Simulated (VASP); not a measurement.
Set up this calculation in VASP 6.6.1, as the native input.

| Property | Result |
| --- | --- |
| Task | relaxation of cell and atoms |
| Functional | r2SCAN |
| Dispersion | rVV10 |
| Potentials or basis | VASP PAW PBE potentials, release 64 (Mo_sv, S, Se) |
| Cutoff | 600 eV |
| k mesh | 12 × 12 × 1 |
| Occupations | gaussian, width 0.03 eV |
| Spin | collinear spin, ferromagnetic start |
| Starting moments | [1.0, 0.0, 0.0] μB |
| Further INCAR settings | ALGO = Normal; EDIFF = 1e-06; AMIX = 0.2; BMIX = 0.0001; IBRION = 2; EDIFFG = -0.01; NSW = 90; ISIF = 3 |

The structure of MoSeS lies in POSCAR:

```
MoSeS
1.0
    3.4394182400      0.0000000000      0.0000000000
   -1.7197091200      2.9786235700      0.0000000000
    0.0000000000      0.0000000000     21.2290008000
Mo S Se
1 1 1
Direct
    0.0000000000      0.0000000000      0.5000000000
    0.3333333300      0.6666666700      0.5760516400
    0.3333333300      0.6666666700      0.4239483600
```

The cell was built by a generator and needn't be a form met in nature.

One way to write it, as run:

INCAR

```
SYSTEM = MoSeS
PREC = Accurate
ENCUT = 600
EDIFF = 1E-6
ISMEAR = 0
SIGMA = 0.03
LREAL = .False.
LASPH = .True.
NELM = 120
ALGO = Normal
ISIF = 3
LWAVE = .False.
LCHARG = .False.
ISPIN = 2
MAGMOM = 1 0 0
LORBIT = 11
LMAXMIX = 4
METAGGA = R2SCAN
LMIXTAU = .True.
LUSE_VDW = .True.
IVDW_NL = 2
BPARAM = 11.95
CPARAM = 0.0093
IBRION = 2
NSW = 90
EDIFFG = -0.01
AMIX = 0.2
BMIX = 1E-4
AMIX_MAG = 0.8
BMIX_MAG = 1E-4
LATTICE_CONSTRAINTS = .TRUE. .TRUE. .FALSE.
KPAR = 2
```

KPOINTS

```
regular mesh
0
Gamma
  12 12 1
  0 0 0
```

Potentials or basis: VASP PAW PBE potentials, release 64 (Mo_sv, S, Se).

Run with:

```bash
$ cat potpaw_PBE.64/Mo_sv/POTCAR potpaw_PBE.64/S/POTCAR potpaw_PBE.64/Se/POTCAR > POTCAR
$ mpirun -np 2 vasp_std > vasp.out
```

It gave:

```json
{"Relaxed volume": "64.29 Å³/atom", "Relaxed cell": "a = 3.239 Å, b = 3.239 Å, c = 21.229 Å, α = 90.00°, β = 90.00°, γ = 120.00°", "Space group after relaxing (to 0.05 Å)": "P3m1 (No. 156)", "Energy gained by relaxing": "154.9 meV/atom", "Ionic steps": "12", "Largest force after relaxing": "0.003 eV/Å", "Band gap on the k mesh": "1.67 eV, indirect (least direct gap 1.69 eV)", "Net moment": "0.00 μB per cell", "Valence electrons inside the program's atomic spheres": "Mo 12.38; S 3.71; Se 3.93"}
```

Caveat: the PAW data sets were made with another functional, which shifts forces and pressure a little.

Wall time 56 min on 2 MPI ranks on Intel(R) Xeon(R) Platinum 8488C (Sapphire Rapids), on a shared host, peak memory 1.2 GiB a rank.
